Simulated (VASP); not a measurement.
Level of theory: PBE GGA, VASP's PBE PAW potentials (set 64) (plane waves; VASP).

The input files of a VASP run:

### POSCAR
```
Ge
1
    0.0000000000     2.6329590135     2.6329590135
    2.6329590135     0.0000000000     2.6329590135
    2.6329590135     2.6329590135     0.0000000000
Ge
2
Direct
  0.0000000000   0.0000000000   0.0000000000
  0.2500000000   0.2500000000   0.2500000000
```

INCAR:
```
ALGO  =  Normal
EDIFF  =  1E-6
EDIFFG  =  -0.02
ENCUT  =  500
GGA  =  PE
IBRION  =  2
ISIF  =  3
ISMEAR  =  0
LASPH  =  .True.
LCHARG  =  .False.
LMAXMIX  =  4
LREAL  =  .False.
LWAVE  =  .False.
NELM  =  100
NSW  =  40
PREC  =  Accurate
PSTRESS  =  450
SIGMA  =  0.05
SYSTEM  =  Ge
```

File KPOINTS:
```
Automatic mesh
0
Gamma
9 9 9
0 0 0
```

POTCAR, in this order: Ge_d (PBE.64 set). Program: vasp_std.

Output of the run:

**OUTCAR**
```
 ion  position               nearest neighbor table
   1  0.000  0.000  0.000-   2 2.28   2 2.28   2 2.28   2 2.28
   2  0.250  0.250  0.250-   1 2.28   1 2.28   1 2.28   1 2.28
  LATTYP: Found a face centered cubic cell.
 ALAT       =     5.2659180270
 Subroutine PRICEL returns:
 Original cell was already a primitive cell.
 Subroutine GETGRP returns: Found 48 space group operations
The static configuration has the point symmetry T_d .
 The point group associated with its full space group is O_h .
The dynamic configuration has the point symmetry T_d .
 Subroutine INISYM returns: Found 48 space group operations
 Subroutine IBZKPT returns following result:
 Found     35 irreducible k-points:

 Following reciprocal coordinates:
            Coordinates               Weight
  0.000000  0.000000  0.000000      1.000000
  0.111111  0.000000  0.000000      8.000000
  0.222222  0.000000  0.000000      8.000000
  0.333333  0.000000  0.000000      8.000000
  0.444444  0.000000  0.000000      8.000000
  0.111111  0.111111  0.000000      6.000000
  0.222222  0.111111  0.000000     24.000000
  0.333333  0.111111  0.000000     24.000000
  0.444444  0.111111  0.000000     24.000000
 -0.444444  0.111111  0.000000     24.000000
 -0.333333  0.111111  0.000000     24.000000
 -0.222222  0.111111  0.000000     24.000000
 -0.111111  0.111111  0.000000     12.000000
  0.222222  0.222222  0.000000      6.000000
  0.333333  0.222222  0.000000     24.000000
  0.444444  0.222222  0.000000     24.000000
 -0.444444  0.222222  0.000000     24.000000
 -0.333333  0.222222  0.000000     24.000000
 -0.222222  0.222222  0.000000     12.000000
  0.333333  0.333333  0.000000      6.000000
  0.444444  0.333333  0.000000     24.000000
 -0.444444  0.333333  0.000000     24.000000
 -0.333333  0.333333  0.000000     12.000000
  0.444444  0.444444  0.000000      6.000000
 -0.444444  0.444444  0.000000     12.000000
  0.333333  0.222222  0.111111     24.000000
  0.444444  0.222222  0.111111     48.000000
 -0.444444  0.222222  0.111111     48.000000
  0.444444  0.333333  0.111111     24.000000
 -0.444444  0.333333  0.111111     48.000000
 -0.333333  0.333333  0.111111     48.000000
 -0.222222  0.333333  0.111111     24.000000
 -0.444444  0.444444  0.111111     24.000000
 -0.333333  0.444444  0.111111     24.000000
 -0.333333  0.444444  0.222222     24.000000
   k-points           NKPTS =     35   k-points in BZ     NKDIM =     35   number of bands    NBANDS=     18
   number of dos      NEDOS =    301   number of ions     NIONS =      2
   total plane-waves  NPLWV =  21952
   dimension x,y,z NGX =    28 NGY =   28 NGZ =   28
   dimension x,y,z NGXF=    56 NGYF=   56 NGZF=   56
   ions per type =               2
   PREC   = accura    normal or accurate (medium, high low for compatibility)
   ISTART =      0    job   : 0-new  1-cont  2-samecut
   ICHARG =      2    charge: 1-file 2-atom 10-const
   ISPIN  =      1    spin polarized calculation?
   LNONCOLLINEAR =      F non collinear calculations
   LSORBIT =      F    spin-orbit coupling
   INIWAV =      1    electr: 0-lowe 1-rand  2-diag
   ENCUT  =  500.0 eV  36.75 Ry    6.06 a.u.   6.79  6.79  6.79*2*pi/ulx,y,z
   NELM   =    100;   NELMIN=  2; NELMDL= -5     # of ELM steps
   EDIFF  = 0.1E-05   stopping-criterion for ELM
   LREAL  =      F    real-space projection
   NLSPLINE    = F    spline interpolate recip. space projectors
   LMAXMIX     =    4 max onsite mixed and CHGCAR
   VOSKOWN=      0    Vosko Wilk Nusair interpolation
   EDIFFG = -.2E-01   stopping-criterion for IOM
   NSW    =     40    number of steps for IOM
   NBLOCK =      1;   KBLOCK =     40    inner block; outer block
...
```

### OSZICAR
```
       N       E                     dE             d eps       ncg     rms          rms(c)
DAV:   1     0.154453974039E+03    0.15445E+03   -0.14796E+04  1316   0.443E+03
DAV:   2     0.962057759702E+01   -0.14483E+03   -0.14242E+03  1260   0.512E+02
DAV:   3    -0.789591828781E+01   -0.17516E+02   -0.17341E+02  1386   0.138E+02
DAV:   4    -0.837794808241E+01   -0.48203E+00   -0.48101E+00  1478   0.265E+01
DAV:   5    -0.838505787408E+01   -0.71098E-02   -0.71088E-02  1390   0.323E+00    0.429E+00
DAV:   6    -0.827353687289E+01    0.11152E+00   -0.41866E-02  1460   0.128E+00    0.256E+00
DAV:   7    -0.820837420724E+01    0.65163E-01   -0.99577E-02  1474   0.251E+00    0.180E-01
DAV:   8    -0.820981512515E+01   -0.14409E-02   -0.56568E-03  1392   0.695E-01    0.697E-02
DAV:   9    -0.821015115919E+01   -0.33603E-03   -0.42168E-04  1358   0.115E-01    0.185E-02
DAV:  10    -0.821015058365E+01    0.57554E-06   -0.71217E-06  1338   0.283E-02
   1 F= 0.20431626E+01 E0= 0.20431641E+01  d E =0.204316E+01
       N       E                     dE             d eps       ncg     rms          rms(c)
DAV:   1    -0.277206870625E+02   -0.19511E+02   -0.21403E+02  1666   0.257E+02    0.318E+01
DAV:   2    -0.982513727214E+01    0.17896E+02   -0.34034E+01  1618   0.280E+02    0.134E+01
DAV:   3    -0.558489023909E+01    0.42402E+01   -0.38873E+00  1844   0.380E+01    0.548E+00
DAV:   4    -0.502010108434E+01    0.56479E+00   -0.38442E-01  1392   0.735E+00    0.246E+00
DAV:   5    -0.500575996029E+01    0.14341E-01   -0.31632E-02  1602   0.408E+00    0.771E-01
DAV:   6    -0.500550444559E+01    0.25551E-03   -0.16516E-03  1774   0.639E-01    0.745E-02
DAV:   7    -0.500546764350E+01    0.36802E-04   -0.18083E-04  1820   0.301E-01    0.902E-03
DAV:   8    -0.500547078824E+01   -0.31447E-05   -0.20912E-05  1812   0.682E-02    0.223E-03
DAV:   9    -0.500547080045E+01   -0.12212E-07   -0.49313E-07   792   0.171E-02
   2 F= 0.28918025E+01 E0= 0.28920155E+01  d E =0.848640E+00
       N       E                     dE             d eps       ncg     rms          rms(c)
DAV:   1    -0.183298389284E+02   -0.13324E+02   -0.18771E+02  1424   0.440E+02    0.188E+01
DAV:   2    -0.107202351861E+02    0.76096E+01   -0.10575E+01  1634   0.676E+01    0.998E+00
DAV:   3    -0.784141511923E+01    0.28788E+01   -0.66892E+00  1664   0.505E+01    0.179E+00
DAV:   4    -0.776367762555E+01    0.77737E-01   -0.36104E-01  1728   0.940E+00    0.127E+00
DAV:   5    -0.766543296094E+01    0.98245E-01   -0.22378E-01  1408   0.116E+01    0.399E-01
DAV:   6    -0.766632362711E+01   -0.89067E-03   -0.65159E-03  1392   0.942E-01    0.295E-01
DAV:   7    -0.766631606679E+01    0.75603E-05   -0.52655E-04  1624   0.533E-01    0.325E-02
DAV:   8    -0.766630693599E+01    0.91308E-05   -0.56035E-05  1786   0.136E-01    0.136E-02
DAV:   9    -0.766630617382E+01    0.76217E-06   -0.11436E-05  1546   0.779E-02    0.482E-03
DAV:  10    -0.766630630181E+01   -0.12799E-06   -0.26091E-07   700   0.742E-03
   3 F= 0.19184700E+01 E0= 0.19185795E+01  d E =-.124693E+00
       N       E                     dE             d eps       ncg     rms          rms(c)
DAV:   1    -0.763239422441E+01    0.33912E-01   -0.70250E-02  1656   0.620E+00    0.440E-01
DAV:   2    -0.762842541892E+01    0.39688E-02   -0.52766E-03  1618   0.179E+00    0.215E-01
DAV:   3    -0.762717900803E+01    0.12464E-02   -0.19169E-03  1662   0.932E-01    0.567E-02
DAV:   4    -0.762710099733E+01    0.78011E-04   -0.26231E-04  1614   0.365E-01    0.115E-02
DAV:   5    -0.762709641740E+01    0.45799E-05   -0.25437E-05  1416   0.117E-01    0.976E-03
DAV:   6    -0.762709712510E+01   -0.70770E-06   -0.16661E-06   800   0.295E-02
   4 F= 0.19179263E+01 E0= 0.19180490E+01  d E =-.125236E+00
```

### OUTCAR
```
------------------------ aborting loop because EDIFF is reached ----------------------------------------
  FORCE on cell =-STRESS in cart. coord.  units (eV):
  Direction    XX          YY          ZZ          XY          YZ          ZX
  --------------------------------------------------------------------------------------
  Total        9.5221832      9.5221832      9.5221832     -0.0000000      0.0000000     -0.0000000
  in kB      448.9231934    448.9231934    448.9231934     -0.0000000      0.0000000     -0.0000000
  external PRESSURE =      -1.0768066 kB  Pullay stress =     450.0000000 kB
  volume of cell :       33.98
      direct lattice vectors                 reciprocal lattice vectors
    -0.000000000  2.570879322  2.570879322    -0.194485986  0.194485986  0.194485986
     2.570879322  0.000000000  2.570879322     0.194485986 -0.194485986  0.194485986
     2.570879322  2.570879322  0.000000000     0.194485986  0.194485986 -0.194485986
 POSITION                                       TOTAL-FORCE (eV/Angst)
 -----------------------------------------------------------------------------------
     -0.00000      2.57088      2.57088         0.000000     -0.000000     -0.000000
      1.28544      1.28544      1.28544        -0.000000      0.000000      0.000000
 -----------------------------------------------------------------------------------
    total drift:                               -0.000000     -0.000000      0.000000
  FREE ENERGIE OF THE ION-ELECTRON SYSTEM (eV)
  ---------------------------------------------------
  free  energy   TOTEN  =        -7.6270971251 eV

  energy  without entropy=       -7.6268518676  energy(sigma->0) =       -7.62697450
  enthalpy is  TOTEN    =         1.9179263451 eV   P V=        9.5450234702

 reached required accuracy - stopping structural energy minimisation
```
(Selected blocks of OUTCAR.)

File CONTCAR:
```
Ge
   1.00000000000000
    -0.0000000000000000    2.5708793220500463    2.5708793220500463
     2.5708793220500463    0.0000000000000000    2.5708793220500463
     2.5708793220500463    2.5708793220500463    0.0000000000000000
  Ge
     2
Direct
     1.0000000000000000    0.0000000000000000    0.0000000000000000
     0.2500000000000000    0.2500000000000000    0.2500000000000000
```

File OUTCAR:
```
 val. band max:        8.2845140109   @ k =   0.0000   0.0000   0.0000

 cond. band min:       8.3363712457   @ k =   0.4444   0.4444   0.0000


 Fermi energy:         8.3011417619

 k-point     1 :       0.0000    0.0000    0.0000
  band No.  band energies     occupation
      1     -17.2324      2.00000
      2     -17.2324      2.00000
      3     -17.2324      2.00000
      4     -17.1687      2.00000
      5     -17.1687      2.00000
      6     -16.7425      2.00000
      7     -16.7425      2.00000
      8     -16.7425      2.00000
      9     -16.6817      2.00000
     10     -16.6817      2.00000
     11      -7.0756      2.00000
     12       8.2845      1.36204
     13       8.2845      1.36187
     14       8.2845      1.36186
     15      10.8695      0.00000
     16      10.8695      0.00000
     17      10.8695      0.00000
     18      11.1976      0.00000

 k-point     2 :       0.1111    0.0000    0.0000
  band No.  band energies     occupation
      1     -17.2478      2.00000
      2     -17.2478      2.00000
      3     -17.2288      2.00000
      4     -17.1471      2.00000
      5     -17.1471      2.00000
      6     -16.7551      2.00000
      7     -16.7551      2.00000
      8     -16.7476      2.00000
      9     -16.6720      2.00000
     10     -16.6720      2.00000
     11      -6.8792      2.00000
     12       6.2794      2.00000
     13       7.8682      2.00000
     14       7.8682      2.00000
     15      10.6672      0.00000
     16      11.3991      0.00000
     17      11.3991      0.00000
     18      12.9221      0.00000

 k-point     3 :       0.2222    0.0000    0.0000
  band No.  band energies     occupation
      1     -17.2668      2.00000
      2     -17.2668      2.00000
      3     -17.2195      2.00000
      4     -17.1138      2.00000
      5     -17.1138      2.00000
      6     -16.7749      2.00000
      7     -16.7749      2.00000
      8     -16.7606      2.00000
      9     -16.6577      2.00000
...
```

Energy and stress use the plane-wave basis of the starting cell.

The compound is Ge in the diamond structure. This run relaxes it under an external pressure of 45 GPa, where the diamond structure is hypothetical: real germanium turns into denser, metallic phases well below this pressure. Symmetry was kept, so distortions that lower it aren't found.
